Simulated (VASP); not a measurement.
TiN (rock salt) is relaxed at rising pressure, each step from the one before. Symmetry mostly holds the structure type, and other phases were not tried. The k-mesh is the same at every pressure shown.

```cif
data_NTi
_chemical_formula_sum 'Ti1 N1'
_space_group_name_H-M_alt 'P 1'
_space_group_IT_number 1
_cell_length_a 3.00435
_cell_length_b 3.00435
_cell_length_c 3.00435
_cell_angle_alpha 60.000
_cell_angle_beta 60.000
_cell_angle_gamma 60.000
loop_
_space_group_symop_operation_xyz
  'x, y, z'
loop_
_atom_site_label
_atom_site_type_symbol
_atom_site_fract_x
_atom_site_fract_y
_atom_site_fract_z
_atom_site_occupancy
Ti1 Ti 0.00000 0.00000 0.00000 1
N1 N 0.50000 0.50000 0.50000 1
```

All values below come from PBE GGA, VASP's PBE PAW potentials (set 64) (plane waves; VASP 6.6.1). Settings: 620 eV cut-off, 15×15×15 Γ-centred mesh, first-order Methfessel-Paxton smearing of 0.10 eV, potentials Ti_sv N.

| P (GPa) | V (Å³/atom) | H − H(0) (eV/atom) | space group | gap on the mesh (eV) | k-mesh |
|---|---|---|---|---|---|
| 0 | 9.59 | 0.000 | Fm-3m | 0.00 | 15×15×15 |
| 5 | 9.42 | 0.297 | Fm-3m | 0.00 | 15×15×15 |
| 10 | 9.27 | 0.589 | Fm-3m | 0.00 | 15×15×15 |
| 20 | 9.00 | 1.159 | Fm-3m | 0.00 | 15×15×15 |
| 30 | 8.77 | 1.714 | Fm-3m | 0.00 | 15×15×15 |
| 45 | 8.46 | 2.520 | Fm-3m | 0.00 | 15×15×15 |

Pressures at which the relaxation failed are left out.

The compound is TiN in the rock salt structure. The electron count is odd and the run is not spin-polarised, which forces a metal.
